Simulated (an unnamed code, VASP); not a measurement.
# W2SNO (W2NOS MXene bilayer, like faces together) in two plane-wave programs, part 3 of 3

One calculation is typed for both programs; each brings its own data sets. How far apart do they land? Of the first pair: The structure shown is the start of the unnamed-code relaxation below; VASP solves that cell, so the two are compared at the walk's first step.

VASP 6.6.1 and the unnamed code.

So far. Step 5 (unnamed code: relaxation, PBE with D4): This is the run of step 2 again, met here at its other cell.

## Step 6: VASP: single point, PBE with D4, relaxed cell, pair 2

Level of this step: PBE with D4, zero-moment start; plane waves and PAW (S, W, N, O) (VASP).

The same cell, functional, mesh and smearing now go to VASP, with its own data sets.

Contents of INCAR:

```
SYSTEM = W2SNO
PREC = Accurate
ENCUT = 520
EDIFF = 1E-06
NELM = 200
ISMEAR = -1
SIGMA = 0.05
LREAL = .FALSE.
ALGO = Normal
GGA = PE
IVDW = 13
NBANDS = 44
ISPIN = 2
MAGMOM = 0 0 -0 -0 -0 -0 0 0 0 0
LASPH = .TRUE.
LMAXMIX = 4
LORBIT = 11
LWAVE = .FALSE.
LCHARG = .FALSE.
ISIF = 2
LDIPOL = .TRUE.
IDIPOL = 3
DIPOL = 0.5 0.5 0.5
LVHAR = .TRUE.
GGA_COMPAT = .FALSE.
NELMDL = -8
KPAR = 2
```

Contents of POSCAR:

```
W2SNO
1.0
    2.9241894046      0.0000000000      0.0000000000
   -1.4620947023      2.5324223099      0.0000000000
    0.0000000000      0.0000000000     58.2342227449
S W N O
2 4 2 2
Direct
    0.3333333333      0.6666666667      0.3802895903
    0.6666666667      0.3333333333      0.6197045350
    0.6666666667      0.3333333333      0.4090081992
    0.3333333333      0.6666666667      0.4583633336
    0.0000000000      0.0000000000      0.5909853117
    0.6666666667      0.3333333333      0.5416399477
    0.0000000000      0.0000000000      0.4354338869
    0.3333333333      0.6666666667      0.5645662882
    0.6666666667      0.3333333333      0.4788016608
    0.0000000000      0.0000000000      0.5212072467
```

Contents of KPOINTS:

```
Automatic mesh
0
Gamma
12 12 1
0 0 0
```

PAW data sets: S, W, N and O (PBE family, release 64).

On the command line:

```bash
$ mpirun -np 2 vasp_std
```

What it wrote:

```text
[banner, memory and clock lines left out]
running    2 mpi-ranks, on    1 nodes
[...]
LDA part: xc-table for (Slater+PW92), standard interpolation
 [... a notice as in an earlier step ...]

 POSCAR, INCAR and KPOINTS ok, starting setup
[...]
entering main loop
       N       E                     dE             d eps       ncg     rms          rms(c)
DAV:   1     0.485767445233E+03    0.48577E+03   -0.22378E+04  3472   0.103E+03
DAV:   2    -0.311290667666E+02   -0.51690E+03   -0.48825E+03  4880   0.260E+02
DAV:   3    -0.101806564389E+03   -0.70677E+02   -0.69066E+02  4240   0.101E+02
DAV:   4    -0.104336904453E+03   -0.25303E+01   -0.24808E+01  4600   0.214E+01
[...]
DAV:  31    -0.920371394116E+02   -0.22761E-05   -0.34862E-05  4268   0.210E-02    0.693E-02
DAV:  32    -0.920371324799E+02    0.69317E-05   -0.11346E-05  4164   0.126E-02    0.559E-02
DAV:  33    -0.920371332765E+02   -0.79663E-06   -0.53461E-06  3848   0.921E-03
   1 F= -.95877237E+02 E0= -.95859935E+02  d E =-.346029E-01  mag=    -0.0002
```

Parts of OUTCAR (step 6):

```text
  Edisp (eV):   -3.84010

  Total      -0.50316    -0.50316    -0.42950     0.00000    -0.00000     0.00000
  in kB      -1.86936    -1.86936    -1.59572     0.00000    -0.00000     0.00000
  external pressure =       -1.78 kB  Pullay stress =        0.00 kB

 POSITION                                       TOTAL-FORCE (eV/Angst)
 -----------------------------------------------------------------------------------
     -0.00000      1.68828     22.14587        -0.000000     -0.000000      0.063484
      1.46209      0.84414     36.08801        -0.000000      0.000000     -0.065885
      1.46209      0.84414     23.81827         0.000000     -0.000000     -0.009215
     -0.00000      1.68828     26.69243         0.000000      0.000000     -0.061779
      0.00000      0.00000     34.41557         0.000000     -0.000000      0.008764
      1.46209      0.84414     31.54198        -0.000000      0.000000      0.071947
      0.00000      0.00000     25.35715        -0.000000      0.000000     -0.048048
     -0.00000      1.68828     32.87708        -0.000000     -0.000000      0.045837
      1.46209      0.84414     27.88264        -0.000000      0.000000      0.045261
      0.00000      0.00000     30.35210         0.000000      0.000000     -0.050365
 -----------------------------------------------------------------------------------
    total drift:                               -0.000000      0.000000     -0.002626

  FREE ENERGIE OF THE ION-ELECTRON SYSTEM (eV)
  ---------------------------------------------------
  free  energy   TOTEN  =       -95.8772369078 eV

  energy  without entropy=      -95.8426340232  energy(sigma->0) =      -95.85993547

 magnetization (x)
# of ion       s       p       d       tot
------------------------------------------
    1        0.000   0.000   0.000   0.000
    2       -0.000   0.000   0.000  -0.000
    3       -0.000  -0.000  -0.000  -0.000
    4       -0.000  -0.000  -0.000  -0.000
    5       -0.000  -0.000  -0.000  -0.000
    6       -0.000  -0.000  -0.000  -0.000
    7       -0.000  -0.000   0.000  -0.000
    8       -0.000  -0.000   0.000  -0.000
    9        0.000   0.000   0.000   0.000
   10        0.000   0.000   0.000   0.000
--------------------------------------------------
tot         -0.000   0.000  -0.000  -0.000

[... 1 part as in an earlier step ...]

[... 2 further parts left out ...]
[key lines of the parts left out:]
E-fermi :  -1.3291
```

## Step 7: Comparison

What differs besides the data sets and the points named for the pairs above, as far as they apply: the data sets hold 90 valence electrons in the unnamed code (on its default PAW (the set named soft_2) files) and 58 in VASP. Total energies have different zeros and are not compared.

Forces (eV/Å; atoms numbered as in POSCAR):

| atom | unnamed code x, y, z | VASP x, y, z |
| --- | --- | --- |
| S1 | 0.000, 0.000, 0.000 | 0.000, 0.000, 0.063 |
| S2 | 0.000, 0.000, 0.000 | 0.000, 0.000, -0.066 |
| W3 | 0.000, 0.000, 0.000 | 0.000, 0.000, -0.009 |
| W4 | 0.000, 0.000, 0.000 | 0.000, 0.000, -0.062 |
| W5 | 0.000, 0.000, 0.000 | 0.000, 0.000, 0.009 |
| W6 | 0.000, 0.000, 0.000 | 0.000, 0.000, 0.072 |
| N7 | 0.000, 0.000, 0.000 | 0.000, 0.000, -0.048 |
| N8 | 0.000, 0.000, 0.000 | 0.000, 0.000, 0.046 |
| O9 | 0.000, 0.000, 0.000 | 0.000, 0.000, 0.045 |
| O10 | 0.000, 0.000, 0.000 | 0.000, 0.000, -0.050 |

The forces differ by 30 meV/Å r.m.s., where the r.m.s. force is 0.000 eV/Å in the unnamed code and 0.030 eV/Å in VASP: the atoms lie near their places of rest in the unnamed code, so a percentage would say little (all taken over all components). VASP's last cycles still show a density residual of 6e-03, so its state may not be settled. Where the cell holds vacuum, a pressure given here is an average over it and none of the material.

## Step 8: Results

| Item | Value |
| --- | --- |
| r.m.s. force difference (single point, PBE with D4, start cell, pair 1) | 1.8 % of the r.m.s. force |
| r.m.s. force difference (single point, PBE with D4, relaxed cell, pair 2) | 30 meV/Å |

In words: The r.m.s. force difference is 30 meV/Å (single point, PBE with D4, relaxed cell, pair 2), beyond the 12 meV/Å picked in this series as the mark of a large difference. The data sets hold unlike numbers of valence electrons (90 in the unnamed code and 58 in VASP), so part of the differences may come from the potentials. The single point, PBE with D4, start cell, pair 1 pair compares unlike magnetic states, so its differences don't measure the programs. The single point, PBE with D4, relaxed cell, pair 2 pair compares unlike magnetic states, so its differences don't measure the programs. What causes the difference of the single point, PBE with D4, relaxed cell, pair 2 pair stays open here. How closely two codes agree says nothing of how well the functional describes the real material.

[Lines on the potential files, build, host, timing and source positions are cut from VASP's logs without a mark.]

[Logs are printed without paths, hosts, clocks, repeated set-up lines and the standing remarks that a program may print on its own settings, such as how far it seeks lower states.]

[Hosts, paths, dates, database ids (printed as entryN), source tags and the programs' standing remarks are cut or masked in the printed files.]

[VASP runs that did not converge can be left out without a line of their own.]
